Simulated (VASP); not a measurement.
These are PBE GGA, VASP's PBE PAW potentials (set 64) (plane waves; VASP 6.6.1) values and carry that method's errors.

The input files of a VASP run:

### INCAR
```
SYSTEM = Hf(100) slab
PREC = Normal
ENCUT = 400
EDIFF = 1E-6
NELM = 100
ALGO = Normal
LREAL = .FALSE.
LASPH = .TRUE.
ISMEAR = 1
SIGMA = 0.1
GGA = PE
LMAXMIX = 6
LWAVE = .FALSE.
LCHARG = .FALSE.
NELMIN = 4
LDIPOL = .TRUE.
IDIPOL = 3
DIPOL = 0.5 0.5 0.5
LVHAR = .TRUE.
LORBIT = 11
```

**KPOINTS**
```
Regular mesh
0
Gamma
  6 9 1
0 0 0
```

POSCAR:
```
Hf(100) slab
1.0
  5.0584316649   0.0000000000   0.0000000000
  0.0000000000   3.2008951948   0.0000000000
  0.0000000000   0.0000000000  31.6835704152
Hf
12
direct
  0.2500000000   0.5000000000   0.2958739441
  0.7500000000   0.0000000000   0.2696965607
  0.2500000000   0.0000000000   0.3830588166
  0.7500000000   0.5000000000   0.3519541698
  0.2500000000   0.5000000000   0.4707183343
  0.7500000000   0.0000000000   0.4412087422
  0.2500000000   0.0000000000   0.5587912578
  0.7500000000   0.5000000000   0.5292816657
  0.2500000000   0.5000000000   0.6480458302
  0.7500000000   0.0000000000   0.6169411834
  0.2500000000   0.0000000000   0.7303034393
  0.7500000000   0.5000000000   0.7041260559
```

POTCAR, in this order: Hf_pv (PBE.64 set). Program: vasp_std. Read from the step before: WAVECAR.

The resulting files:

### OSZICAR
```
       N       E                     dE             d eps       ncg     rms          rms(c)
DAV:   1    -0.115322707966E+03   -0.11532E+03   -0.82526E-03  4184   0.315E-01    0.125E+00
DAV:   2    -0.115415130026E+03   -0.92422E-01   -0.45198E-01  4144   0.217E+00    0.559E+00
DAV:   3    -0.115319501547E+03    0.95628E-01   -0.33040E-01  4328   0.210E+00    0.356E-01
DAV:   4    -0.115319908118E+03   -0.40657E-03   -0.60850E-03  3608   0.161E-01    0.134E-01
DAV:   5    -0.115319897044E+03    0.11075E-04   -0.69259E-04  4368   0.929E-02    0.171E-01
DAV:   6    -0.115319928419E+03   -0.31375E-04   -0.10347E-04  3592   0.350E-02    0.232E-01
DAV:   7    -0.115319961660E+03   -0.33241E-04   -0.21092E-05  3600   0.149E-02    0.273E-01
DAV:   8    -0.115319961392E+03    0.26805E-06   -0.46756E-06  3008   0.718E-03
   1 F= -.11531996E+03 E0= -.11531654E+03  d E =-.102558E-01
```

OUTCAR:
```
------------------------ aborting loop because EDIFF is reached ----------------------------------------
  FORCE on cell =-STRESS in cart. coord.  units (eV):
  Direction    XX          YY          ZZ          XY          YZ          ZX
  --------------------------------------------------------------------------------------
  Total       -2.7824835     -4.9882787     -1.4411427      0.0000000      0.0000000      0.0000000
  in kB       -8.6900391    -15.5790094     -4.5008664      0.0000000      0.0000000      0.0000000
  external PRESSURE =      -9.5899716 kB  Pullay stress =       0.0000000 kB
  volume of cell :      513.00
      direct lattice vectors                 reciprocal lattice vectors
     5.058431665  0.000000000  0.000000000     0.197689732  0.000000000  0.000000000
     0.000000000  3.200895195  0.000000000     0.000000000  0.312412603  0.000000000
     0.000000000  0.000000000 31.683570415     0.000000000  0.000000000  0.031562099
 POSITION                                       TOTAL-FORCE (eV/Angst)
 -----------------------------------------------------------------------------------
      1.26461      1.60045      9.37434         0.000000      0.000000      0.217095
      3.79382      0.00000      8.54495        -0.000000      0.000000     -0.126013
      1.26461      0.00000     12.13667        -0.000000      0.000000     -0.071384
      3.79382      1.60045     11.15116        -0.000000      0.000000      0.153700
      1.26461      1.60045     14.91404        -0.000000      0.000000      0.017925
      3.79382      0.00000     13.97907         0.000000     -0.000000     -0.077984
      1.26461      0.00000     17.70450         0.000000      0.000000      0.077984
      3.79382      1.60045     16.76953        -0.000000     -0.000000     -0.017925
      1.26461      1.60045     20.53241         0.000000      0.000000     -0.153700
      3.79382      0.00000     19.54690        -0.000000      0.000000      0.071384
      1.26461      0.00000     23.13862        -0.000000     -0.000000      0.126013
      3.79382      1.60045     22.30923        -0.000000      0.000000     -0.217095
 -----------------------------------------------------------------------------------
    total drift:                                0.000000     -0.000000     -0.000000
  FREE ENERGIE OF THE ION-ELECTRON SYSTEM (eV)
  ---------------------------------------------------
  free  energy   TOTEN  =      -115.3199613919 eV

  energy  without entropy=     -115.3097055461  energy(sigma->0) =     -115.31654278

 total charge

# of ion       s       p       d       tot
------------------------------------------
    1        0.403   6.320   1.549   8.271
    2        0.425   6.224   1.537   8.186
    3        0.394   6.380   1.526   8.299
    4        0.398   6.397   1.559   8.354
    5        0.392   6.383   1.539   8.314
    6        0.391   6.380   1.534   8.305
    7        0.391   6.380   1.534   8.305
    8        0.392   6.383   1.539   8.314
    9        0.398   6.397   1.559   8.354
   10        0.394   6.380   1.526   8.299
   11        0.425   6.224   1.537   8.186
   12        0.403   6.320   1.549   8.271
--------------------------------------------------
tot          4.804  76.166  18.487  99.457
```
(Selected blocks of OUTCAR.)

The run did not end as a converged relaxation.

The cell is a thin slab with vacuum, built from Hf (hcp): (100) face.
